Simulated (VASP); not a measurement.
All values below come from PBE GGA, VASP's PBE PAW potentials (set 64) (plane waves; VASP 6.6.1).

A VASP calculation is set up with these files.

**POSCAR**
```
SiRu
1
    4.7086000000     0.0000000000     0.0000000000
    0.0000000000     4.7086000000     0.0000000000
    0.0000000000     0.0000000000     4.7086000000
Si Ru
4 4
Direct
  0.1624200000   0.3375800000   0.6624200000
  0.3375800000   0.6624200000   0.1624200000
  0.6624200000   0.1624200000   0.3375800000
  0.8375800000   0.8375800000   0.8375800000
  0.8705900000   0.6294100000   0.3705900000
  0.6294100000   0.3705900000   0.8705900000
  0.3705900000   0.8705900000   0.6294100000
  0.1294100000   0.1294100000   0.1294100000
```

### INCAR
```
# general
SYSTEM =SiRu
PREC   =Accurate
ENCUT  =300
LREAL  =F
LASPH  =T

# electronic loop
EDIFF  =1E-6
NELM   =100
ALGO   =Normal
LMAXMIX=4

# smearing
ISMEAR =0
SIGMA  =0.02

# functional
GGA    =PE

# ions
ISIF   =2

# output
LWAVE  =F
LCHARG =F
```

File KPOINTS:
```
Automatic mesh
0
Gamma
11 11 11
0 0 0
```

POTCAR, in this order: Si Ru_pv (PBE.64 set). Program: vasp_std.

The resulting files:

**OSZICAR**
```
       N       E                     dE             d eps       ncg     rms          rms(c)
DAV:   1     0.514684970245E+03    0.51468E+03   -0.30936E+04  7720   0.113E+03
DAV:   2    -0.395527588907E+02   -0.55424E+03   -0.53985E+03  7233   0.381E+02
DAV:   3    -0.661922107492E+02   -0.26639E+02   -0.26125E+02  7879   0.769E+01
DAV:   4    -0.666847391962E+02   -0.49253E+00   -0.49130E+00  7845   0.982E+00
DAV:   5    -0.666953584428E+02   -0.10619E-01   -0.10616E-01  8422   0.140E+00    0.323E+01
DAV:   6    -0.641542235109E+02    0.25411E+01   -0.21318E+01  7417   0.261E+01    0.756E+00
DAV:   7    -0.637326057411E+02    0.42162E+00   -0.29512E+00  7418   0.943E+00    0.746E+00
DAV:   8    -0.636263579819E+02    0.10625E+00   -0.39605E-01  7234   0.346E+00    0.756E-01
DAV:   9    -0.636248827804E+02    0.14752E-02   -0.17097E-02  8209   0.634E-01    0.475E-01
DAV:  10    -0.636243290487E+02    0.55373E-03   -0.26157E-03  7485   0.323E-01    0.121E-01
DAV:  11    -0.636243053085E+02    0.23740E-04   -0.25417E-04  7641   0.865E-02    0.536E-02
DAV:  12    -0.636243047125E+02    0.59601E-06   -0.15095E-05  7013   0.215E-02    0.116E-02
DAV:  13    -0.636243015830E+02    0.31295E-05   -0.24626E-06  4815   0.917E-03    0.401E-03
DAV:  14    -0.636243012200E+02    0.36304E-06   -0.30736E-07  3913   0.290E-03
   1 F= -.63624301E+02 E0= -.63624301E+02  d E =-.714278E-16
```

OUTCAR:
```
------------------------ aborting loop because EDIFF is reached ----------------------------------------
  FORCE on cell =-STRESS in cart. coord.  units (eV):
  Direction    XX          YY          ZZ          XY          YZ          ZX
  --------------------------------------------------------------------------------------
  Total        2.4699676      2.4699676      2.4699676      0.0000000      0.0000000      0.0000000
  in kB       37.9076135     37.9076135     37.9076135      0.0000000      0.0000000      0.0000000
  external PRESSURE =      37.9076135 kB  Pullay stress =       0.0000000 kB
  volume of cell :      104.39
      direct lattice vectors                 reciprocal lattice vectors
     4.708600000  0.000000000  0.000000000     0.212377352  0.000000000  0.000000000
     0.000000000  4.708600000  0.000000000     0.000000000  0.212377352  0.000000000
     0.000000000  0.000000000  4.708600000     0.000000000  0.000000000  0.212377352
 POSITION                                       TOTAL-FORCE (eV/Angst)
 -----------------------------------------------------------------------------------
      0.76477      1.58953      3.11907        -0.037167      0.037167     -0.037167
      1.58953      3.11907      0.76477         0.037167     -0.037167     -0.037167
      3.11907      0.76477      1.58953        -0.037167     -0.037167      0.037167
      3.94383      3.94383      3.94383         0.037167      0.037167      0.037167
      4.09926      2.96364      1.74496        -0.059109      0.059109     -0.059109
      2.96364      1.74496      4.09926         0.059109     -0.059109     -0.059109
      1.74496      4.09926      2.96364        -0.059109     -0.059109      0.059109
      0.60934      0.60934      0.60934         0.059109      0.059109      0.059109
 -----------------------------------------------------------------------------------
    total drift:                                0.000002      0.000001     -0.000000
  FREE ENERGIE OF THE ION-ELECTRON SYSTEM (eV)
  ---------------------------------------------------
  free  energy   TOTEN  =       -63.6243012200 eV

  energy  without entropy=      -63.6243012200  energy(sigma->0) =      -63.62430122
```
(Selected blocks of OUTCAR.)

At this cut-off the stress carries a Pulay error, which pulls relaxed volumes low.

The structure comes from a computed database's SiRu entry; how it stands against other phases isn't given here. The cell was not relaxed at this level. The run is one of a series of settings (KPOINTS 11×11×11 Γ-centred mesh against the base run), some of them coarse on purpose.
